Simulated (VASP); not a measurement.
A VASP calculation is set up with these files.

### POSCAR
```
CuNi3C
1
    3.8473360000     0.0000000000     0.0000000000
    0.0000000000     3.8473360000     0.0000000000
    0.0000000000     0.0000000000     3.8473360000
Cu C Ni
1 1 3
Direct
  0.0000000000   0.0000000000   0.0000000000
  0.5000000000   0.5000000000   0.5000000000
  0.0000000000   0.5000000000   0.5000000000
  0.5000000000   0.5000000000   0.0000000000
  0.5000000000   0.0000000000   0.5000000000
```

### KPOINTS
```
Automatic mesh
0
Gamma
5 5 5
0 0 0
```

### INCAR
```
SYSTEM=CuNi3C
PREC=Accurate; ENCUT=400; LREAL=.FALSE.
LASPH=.TRUE.
EDIFF=1E-6; NELM=100; ALGO=Normal
LMAXMIX=4
ISMEAR=0; SIGMA=0.1
GGA=PE
MAGMOM=0.0 0.0 2.0 2.0 2.0
ISPIN=2
ISIF=2
LWAVE=.FALSE.; LCHARG=.FALSE.; LORBIT=11
```

POTCAR, in this order: Cu C Ni (PBE.64 set). Program: vasp_std.

Problem. What will the output report for the number of irreducible k-points (NKPTS), largest plane-wave count, number of space-group operations, FFT grid (NGX, NGY, NGZ)?

Solution. 
- number of irreducible k-points (NKPTS): 10
- largest plane-wave count: 1048
- number of space-group operations: 48
- FFT grid (NGX, NGY, NGZ): 28 × 28 × 28

The structure was generated: CuNi3C was put into an ordered model structure, which need not be its known phase. The cell was not relaxed at this level. The four answers are fixed by the setup. The k-mesh is coarse (spacing up to 0.33 per Å, 2π included), so energies and moments from this run may not be converged in it.
